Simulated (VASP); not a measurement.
VASP ran on this input.

### INCAR
```
SYSTEM = HfO2
PREC = Accurate
ENCUT = 520
EDIFF = 1E-6
NELM = 100
ALGO = Normal
LREAL = .FALSE.
LASPH = .TRUE.
ISMEAR = 0
SIGMA = 0.05
GGA = PE
LMAXMIX = 6
LWAVE = .FALSE.
LCHARG = .FALSE.
ISIF = 3
IBRION = 3
NSW = 40
EDIFFG = -0.01
POTIM = 2.0
```

### KPOINTS
```
Automatic mesh
0
Gamma
7 7 7
0 0 0
```

**POSCAR**
```
HfO2
1
    0.0000000000     2.5400000000     2.5400000000
    2.5400000000     0.0000000000     2.5400000000
    2.5400000000     2.5400000000     0.0000000000
Hf O
1 2
Direct
 -0.0137795276   0.0137795276   0.0334645669
  0.2500000000   0.2500000000   0.2500000000
  0.7500000000   0.7500000000   0.7500000000
```

POTCAR, in this order: Hf_pv O (PBE.64 set). Program: vasp_std.

Output of the run:

File standard output:
```
...
DAV:  86     0.424121125011E+03    0.13813E+00   -0.75592E-02  3014   0.312E-01    0.232E+01
DAV:  87     0.423946733129E+03   -0.17439E+00   -0.24427E-01  3000   0.341E-01    0.407E+01
DAV:  88     0.424179220026E+03    0.23249E+00   -0.23431E-01  3000   0.508E-01    0.247E+01
DAV:  89     0.423935646995E+03   -0.24357E+00   -0.37576E-01  3000   0.465E-01    0.450E+01
DAV:  90     0.424213978321E+03    0.27833E+00   -0.29756E-01  3000   0.588E-01    0.271E+01
DAV:  91     0.423934663540E+03   -0.27931E+00   -0.41673E-01  3000   0.511E-01    0.471E+01
DAV:  92     0.424230275555E+03    0.29561E+00   -0.30401E-01  3000   0.650E-01    0.320E+01
DAV:  93     0.423987139137E+03   -0.24314E+00   -0.28561E-01  3000   0.443E-01    0.483E+01
DAV:  94     0.424237302262E+03    0.25016E+00   -0.20304E-01  3000   0.524E-01    0.360E+01
DAV:  95     0.424046134670E+03   -0.19117E+00   -0.13936E-01  3000   0.344E-01    0.468E+01
DAV:  96     0.424202028415E+03    0.15589E+00   -0.69956E-02  3000   0.322E-01    0.401E+01
DAV:  97     0.424058278860E+03   -0.14375E+00   -0.10626E-01  3098   0.286E-01    0.491E+01
DAV:  98     0.424207127659E+03    0.14885E+00   -0.65309E-02  3000   0.314E-01    0.429E+01
DAV:  99     0.424128870788E+03   -0.78257E-01   -0.22098E-02  3133   0.186E-01    0.461E+01
DAV: 100     0.424144012239E+03    0.15141E-01   -0.10816E-02  4235   0.181E-01

 -----------------------------------------------------------------------------
|                                                                             |
|           W    W    AA    RRRRR   N    N  II  N    N   GGGG   !!!           |
|           W    W   A  A   R    R  NN   N  II  NN   N  G    G  !!!           |
|           W    W  A    A  R    R  N N  N  II  N N  N  G       !!!           |
|           W WW W  AAAAAA  RRRRR   N  N N  II  N  N N  G  GGG   !            |
|           WW  WW  A    A  R   R   N   NN  II  N   NN  G    G                |
|           W    W  A    A  R    R  N    N  II  N    N   GGGG   !!!           |
|                                                                             |
|     The electronic self-consistency was not achieved in the given           |
|     number of steps (NELM). The forces and other quantities evaluated       |
|     might not be reliable so examine the results carefully. If you find     |
|     spurious results, we suggest increasing NELM, if you were close to      |
|     convergence or switching to a different ALGO or adjusting the           |
|     density mixing parameters otherwise.                                    |
|                                                                             |
 -----------------------------------------------------------------------------

   4 F= 0.42414401E+03 E0= 0.42416611E+03  d E =0.449912E+03
quench:  g(F)=  0.254E-01 g(S)=  0.135E+05 dE (1.order)=-0.243E+05
 bond charge predicted

 -----------------------------------------------------------------------------
|                                                                             |
|     EEEEEEE  RRRRRR   RRRRRR   OOOOOOO  RRRRRR      ###     ###     ###     |
|     E        R     R  R     R  O     O  R     R     ###     ###     ###     |
|     E        R     R  R     R  O     O  R     R     ###     ###     ###     |
|     EEEEE    RRRRRR   RRRRRR   O     O  RRRRRR       #       #       #      |
|     E        R   R    R   R    O     O  R   R                               |
|     E        R    R   R    R   O     O  R    R      ###     ###     ###     |
|     EEEEEEE  R     R  R     R  OOOOOOO  R     R     ###     ###     ###     |
|                                                                             |
|     Orbital orthonormalization failed in the inversion of matrix            |
|     LAPACK: Routine ZPOTRF failed! kpoint: 1 spin: 1                        |
|                                                                             |
|     Possible solutions for this issue are:                                  |
|     - Please check whether the atoms are too close to each other.           |
|     - Decreasing POTIM might help during relaxations or MDs.                |
|     - Deleting CHGCAR or WAVECAR if incompatible with the structure.        |
|     - Try calculating without symmetrizing (ISYM = 0 or ISYM = -1).         |
|                                                                             |
|       ---->  I REFUSE TO CONTINUE WITH THIS SICK JOB ... BYE!!! <----       |
|                                                                             |
 -----------------------------------------------------------------------------
```

Read the log: what went wrong, and how is it fixed?

The cause: POTIM is too large for the ionic optimiser. VASP stops with an error: Orbital orthonormalization failed in the inversion of matrix LAPACK: Routine ZPOTRF failed! kpoint: 1 spin: 1 Possible solutions for this issue are: - Please check whether the atoms are too close to each other. - Decreasing POTIM might help during relaxations or MDs. - Deleting CHGCAR or WAVECAR if incompatible with the structure. - Try calculating without symmetrizing (ISYM = 0 or ISYM = -1). ----> I REFUSE TO CONTINUE WITH THIS SICK JOB ... BYE!!! <---- To mend it, set IBRION = 2, remove POTIM.

The mended run (PBE GGA, plane waves, VASP's PBE PAW potentials (set 64)) converges, and its OSZICAR ends with
```
   8 F= -.30248441E+02 E0= -.30248441E+02  d E =-.276168E-04
```

The compound is HfO2 in the fluorite structure, the high-temperature cubic form, which is unstable at 0 K; the monoclinic form is the stable one. In the starting cell atoms are displaced from their ideal sites.
